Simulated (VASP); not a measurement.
VASP runs on Co2YGe2 (space group I4/mmm) share one base input (LDA (Ceperley-Alder, Perdew-Zunger), plane waves, VASP's LDA PAW potentials (set 64)) and change the settings named in each case.

INCAR:
```
LREAL = F   ! projection in real space or not
SIGMA = 0.2   ! width (eV)
ISIF = 2   ! forces and stress, cell fixed
ENCUT = 300   ! plane-wave cut-off (eV)
ISMEAR = 0
LASPH = T   ! aspherical one-centre terms
EDIFF = 1E-6   ! SCF stop (eV)
SYSTEM = Y(CoGe)2
LWAVE = F
ALGO = Normal   ! blocked Davidson
PREC = Accurate
LMAXMIX = 4
LCHARG = F
NELM = 100   ! most electronic steps
```

File POSCAR:
```
Y(CoGe)2
1
   -1.9718710000     1.9718710000     5.0420890000
    1.9718710000    -1.9718710000     5.0420890000
    1.9718710000     1.9718710000    -5.0420890000
Y Co Ge
1 2 2
Direct
  0.0000000000   0.0000000000   0.0000000000
  0.7500000000   0.2500000000   0.5000000000
  0.2500000000   0.7500000000   0.5000000000
  0.6288800000   0.6288800000   0.0000000000
  0.3711200000   0.3711200000   0.0000000000
```

KPOINTS:
```
Automatic
0
G
  7 7 7
```

POTCAR, in this order: Y_sv Co Ge_d (LDA.64 set). Program: vasp_std.

```tsv
change	E(σ→0) (eV/atom)	pressure (GPa)	largest force (eV/Å)	−TS (eV)
base run	-7.4354	-8.21	0.209	-0.0766
GGA = PS, POTCAR Y_sv Co Ge_d (PBE.64 set)	-7.1158	___	___	___
GGA_COMPAT = .FALSE., LNONCOLLINEAR = .TRUE., LSORBIT = .TRUE., MAGMOM = 0.0 0.0 0.0 0.0 0.0 0.0 0.0 0.0 0.0 0.0 0.0 0.0 0.0 0.0 0.0, program vasp_ncl	-7.4531	___	___	___
KPOINTS 3×3×3 Γ-centred mesh	-7.4228	-8.28	0.462	-0.0657
```

Question: Fill in the missing entries.

Answer: 
- GGA_COMPAT = .FALSE., LNONCOLLINEAR = .TRUE., LSORBIT = .TRUE., MAGMOM = 0.0 0.0 0.0 0.0 0.0 0.0 0.0 0.0 0.0 0.0 0.0 0.0 0.0 0.0 0.0, program vasp_ncl, pressure (GPa): -8.30
- GGA_COMPAT = .FALSE., LNONCOLLINEAR = .TRUE., LSORBIT = .TRUE., MAGMOM = 0.0 0.0 0.0 0.0 0.0 0.0 0.0 0.0 0.0 0.0 0.0 0.0 0.0 0.0 0.0, program vasp_ncl, largest force (eV/Å): 0.206
- GGA_COMPAT = .FALSE., LNONCOLLINEAR = .TRUE., LSORBIT = .TRUE., MAGMOM = 0.0 0.0 0.0 0.0 0.0 0.0 0.0 0.0 0.0 0.0 0.0 0.0 0.0 0.0 0.0, program vasp_ncl, −TS (eV): -0.0764
- GGA = PS, POTCAR Y_sv Co Ge_d (PBE.64 set), pressure (GPa): -4.39
- GGA = PS, POTCAR Y_sv Co Ge_d (PBE.64 set), largest force (eV/Å): 0.005
- GGA = PS, POTCAR Y_sv Co Ge_d (PBE.64 set), −TS (eV): -0.0742

Energies of different potentials or functionals have different zeros.  At 300 eV the pressure can carry a Pulay error.

Left out are runs that ran out of time, are held back, or changed the cell or the kind of run, fixed moments of cells without a moment, rows past the twelfth, gaps on odd meshes, pressures of charged cells and columns that move by less than the noise.

The structure comes from a computed database's Co2YGe2 entry; how it stands against other phases isn't given here. The cell was not relaxed at this level, forces remain on its atoms, its lattice was scaled by up to 2.5 %.
